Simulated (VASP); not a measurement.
OSZICAR of a VASP run on Y:

OSZICAR:
```
       N       E                     dE             d eps       ncg     rms          rms(c)
DAV:   1     0.310760754362E+03    0.31076E+03   -0.30099E+04  1232   0.124E+03
DAV:   2     0.641849473724E+01   -0.30434E+03   -0.29642E+03  1053   0.318E+02
DAV:   3    -0.335873294732E+02   -0.40006E+02   -0.39150E+02  1467   0.579E+01
DAV:   4    -0.399616871148E+02   -0.63744E+01   -0.63079E+01  1608   0.245E+01
DAV:   5    -0.405315376084E+02   -0.56985E+00   -0.56798E+00  1376   0.615E+00    0.631E+01
DAV:   6    -0.604128867295E+02   -0.19881E+02   -0.18105E+02  1362   0.309E+01    0.508E+01
DAV:   7    -0.745766684962E+02   -0.14164E+02   -0.94673E+02  1268   0.332E+01    0.582E+01
DAV:   8    -0.543693120471E+02    0.20207E+02   -0.87618E+01  1144   0.235E+01    0.468E+01
DAV:   9    -0.529875945944E+02    0.13817E+01   -0.13693E+01  1304   0.819E+00    0.344E+01
DAV:  10    -0.426874714092E+02    0.10300E+02   -0.92414E+00  1281   0.720E+00    0.245E+01
DAV:  11    -0.382867007676E+02    0.44008E+01   -0.93912E+00  1312   0.483E+00    0.131E+01
DAV:  12    -0.386167797707E+02   -0.33008E+00   -0.15980E+00  1290   0.277E+00    0.132E+01
DAV:  13    -0.386099478546E+02    0.68319E-02   -0.16772E-01  1240   0.120E+00    0.135E+01
DAV:  14    -0.378869698874E+02    0.72298E+00   -0.41337E-01  1216   0.157E+00    0.107E+01
DAV:  15    -0.372069779759E+02    0.67999E+00   -0.13973E+00  1216   0.307E+00    0.426E+00
DAV:  16    -0.375410224380E+02   -0.33404E+00   -0.66249E-01  1124   0.207E+00    0.817E+00
DAV:  17    -0.378775251534E+02   -0.33650E+00   -0.28951E-01  1232   0.199E+00    0.101E+01
DAV:  18    -0.371474667305E+02    0.73006E+00   -0.19740E+00  1248   0.422E+00    0.258E+00
DAV:  19    -0.371369991930E+02    0.10468E-01   -0.39894E-01  1264   0.165E+00    0.119E+00
DAV:  20    -0.371391478920E+02   -0.21487E-02   -0.17785E-02  1288   0.429E-01    0.124E+00
DAV:  21    -0.371438602991E+02   -0.47124E-02   -0.28943E-02  1216   0.298E-01    0.127E+00
DAV:  22    -0.371452149786E+02   -0.13547E-02   -0.11390E-01  1288   0.614E-01    0.242E+00
DAV:  23    -0.371552084009E+02   -0.99934E-02   -0.23398E-02  1216   0.390E-01    0.340E+00
DAV:  24    -0.371554093987E+02   -0.20100E-03   -0.15018E-03  1296   0.105E-01    0.342E+00
DAV:  25    -0.371552742701E+02    0.13513E-03   -0.82324E-05   984   0.233E-02    0.342E+00
DAV:  26    -0.371553797424E+02   -0.10547E-03   -0.59853E-05   920   0.323E-02    0.342E+00
DAV:  27    -0.371578133405E+02   -0.24336E-02   -0.62369E-04  1240   0.121E-01    0.367E+00
DAV:  28    -0.371488282222E+02    0.89851E-02   -0.44407E-03  1232   0.245E-01    0.289E+00
DAV:  29    -0.371356060749E+02    0.13222E-01   -0.40752E-02  1232   0.348E-01    0.112E+00
DAV:  30    -0.371354826127E+02    0.12346E-03   -0.11494E-02  1328   0.222E-01    0.580E-01
DAV:  31    -0.371362341356E+02   -0.75152E-03   -0.32785E-03  1368   0.125E-01    0.760E-01
DAV:  32    -0.371360380467E+02    0.19609E-03   -0.30535E-04  1232   0.743E-02    0.706E-01
DAV:  33    -0.371350315888E+02    0.10065E-02   -0.75244E-04  1208   0.773E-02    0.590E-01
DAV:  34    -0.371344545686E+02    0.57702E-03   -0.48711E-04  1080   0.389E-02    0.486E-01
DAV:  35    -0.371342538117E+02    0.20076E-03   -0.12630E-03  1216   0.114E-01    0.528E-01
DAV:  36    -0.371339042314E+02    0.34958E-03   -0.42728E-04  1009   0.493E-02    0.361E-01
DAV:  37    -0.371336476663E+02    0.25657E-03   -0.96915E-04  1192   0.667E-02    0.124E-01
DAV:  38    -0.371336770364E+02   -0.29370E-04   -0.24704E-04  1000   0.415E-02    0.900E-02
DAV:  39    -0.371336825177E+02   -0.54814E-05   -0.18685E-04   897   0.376E-02    0.124E-01
DAV:  40    -0.371337248884E+02   -0.42371E-04   -0.96721E-05   928   0.277E-02    0.195E-01
DAV:  41    -0.371337541818E+02   -0.29293E-04   -0.24703E-05   808   0.151E-02    0.227E-01
DAV:  42    -0.371337576794E+02   -0.34976E-05   -0.15379E-05   770   0.234E-02
   1 F= -.37133758E+02 E0= -.37131497E+02  d E =-.371338E+02
       N       E                     dE             d eps       ncg     rms          rms(c)
DAV:   1    -0.371352653280E+02   -0.15111E-02   -0.44199E-01   950   0.370E+00    0.456E-01
DAV:   2    -0.371418143049E+02   -0.65490E-02   -0.40467E-02  1200   0.758E-01    0.142E+00
DAV:   3    -0.371387927435E+02    0.30216E-02   -0.45190E-02  1320   0.462E-01    0.880E-01
DAV:   4    -0.371369657328E+02    0.18270E-02   -0.93715E-03  1337   0.197E-01    0.177E-01
DAV:   5    -0.371369252980E+02    0.40435E-04   -0.43965E-04  1232   0.865E-02    0.770E-02
DAV:   6    -0.371369629203E+02   -0.37622E-04   -0.25895E-04  1184   0.533E-02    0.130E-01
DAV:   7    -0.371369244144E+02    0.38506E-04   -0.21899E-04   920   0.388E-02    0.210E-02
DAV:   8    -0.371369243543E+02    0.60033E-07   -0.13753E-05   784   0.172E-02
   2 F= -.37136924E+02 E0= -.37134688E+02  d E =-.316667E-02
       N       E                     dE             d eps       ncg     rms          rms(c)
DAV:   1    -0.371277763347E+02    0.91481E-02   -0.39980E+00   936   0.111E+01    0.148E+00
DAV:   2    -0.372411508601E+02   -0.11337E+00   -0.63405E-01  1240   0.258E+00    0.592E+00
DAV:   3    -0.371544967431E+02    0.86654E-01   -0.63365E-01  1360   0.206E+00    0.249E+00
DAV:   4    -0.371426713665E+02    0.11825E-01   -0.62016E-02  1288   0.594E-01    0.670E-01
DAV:   5    -0.371421607084E+02    0.51066E-03   -0.44436E-03  1232   0.252E-01    0.400E-01
DAV:   6    -0.371419625001E+02    0.19821E-03   -0.27346E-03  1283   0.171E-01    0.248E-01
DAV:   7    -0.371418466041E+02    0.11590E-03   -0.69122E-04  1156   0.886E-02    0.857E-02
DAV:   8    -0.371418431238E+02    0.34803E-05   -0.17347E-04  1160   0.493E-02    0.480E-02
DAV:   9    -0.371418395663E+02    0.35575E-05   -0.22888E-05   794   0.192E-02
   3 F= -.37141840E+02 E0= -.37139725E+02  d E =-.808189E-02
       N       E                     dE             d eps       ncg     rms          rms(c)
DAV:   1    -0.371415831436E+02    0.25998E-03   -0.10792E-01   950   0.180E+00    0.271E-01
DAV:   2    -0.371461064723E+02   -0.45233E-02   -0.21916E-02  1240   0.447E-01    0.129E+00
DAV:   3    -0.371422446145E+02    0.38619E-02   -0.23482E-02  1272   0.333E-01    0.381E-01
DAV:   4    -0.371419643933E+02    0.28022E-03   -0.13506E-03  1241   0.891E-02    0.125E-01
DAV:   5    -0.371419535966E+02    0.10797E-04   -0.85731E-05   904   0.393E-02    0.809E-02
DAV:   6    -0.371419431879E+02    0.10409E-04   -0.15057E-04   866   0.346E-02    0.470E-02
DAV:   7    -0.371419383183E+02    0.48695E-05   -0.38586E-05   793   0.194E-02
   4 F= -.37141938E+02 E0= -.37139850E+02  d E =-.818064E-02
       N       E                     dE             d eps       ncg     rms          rms(c)
DAV:   1    -0.371419374402E+02    0.57477E-05   -0.98997E-02   976   0.162E+00    0.215E-01
DAV:   2    -0.371431407132E+02   -0.12033E-02   -0.72312E-03  1152   0.331E-01    0.605E-01
DAV:   3    -0.371428561287E+02    0.28458E-03   -0.89207E-03  1328   0.210E-01    0.470E-01
DAV:   4    -0.371422954879E+02    0.56064E-03   -0.24875E-03  1234   0.993E-02    0.573E-02
DAV:   5    -0.371422899721E+02    0.55158E-05   -0.88596E-05  1065   0.388E-02
   5 F= -.37142290E+02 E0= -.37140250E+02  d E =-.351654E-03
       N       E                     dE             d eps       ncg     rms          rms(c)
DAV:   1    -0.371413413194E+02    0.95417E-03   -0.32047E-01   984   0.291E+00    0.378E-01
DAV:   2    -0.371444164866E+02   -0.30752E-02   -0.20865E-02  1160   0.574E-01    0.917E-01
DAV:   3    -0.371445275115E+02   -0.11102E-03   -0.25267E-02  1424   0.350E-01    0.906E-01
DAV:   4    -0.371424931434E+02    0.20344E-02   -0.89925E-03  1297   0.186E-01    0.112E-01
DAV:   5    -0.371424700050E+02    0.23138E-04   -0.31261E-04  1152   0.709E-02    0.391E-02
DAV:   6    -0.371424687918E+02    0.12132E-05   -0.43484E-05  1120   0.280E-02
   6 F= -.37142469E+02 E0= -.37140512E+02  d E =-.530473E-03
```

Problem. Which electronic solver shows in the log?

Solution. It is blocked Davidson (ALGO = Normal, or the opening steps of other solvers). The INCAR had ALGO = Normal.

Problem. Can the final energy be trusted as converged?

Solution. The run converged. It stopped with EDIFF = 1E-5, NELM = 100, NSW = 50 and EDIFFG = -0.03 after 6 ionic steps (PBE GGA, plane waves, VASP's PBE PAW potentials (set 64)).

The cell is a thin slab with vacuum, built from Y (hcp): (001) face.
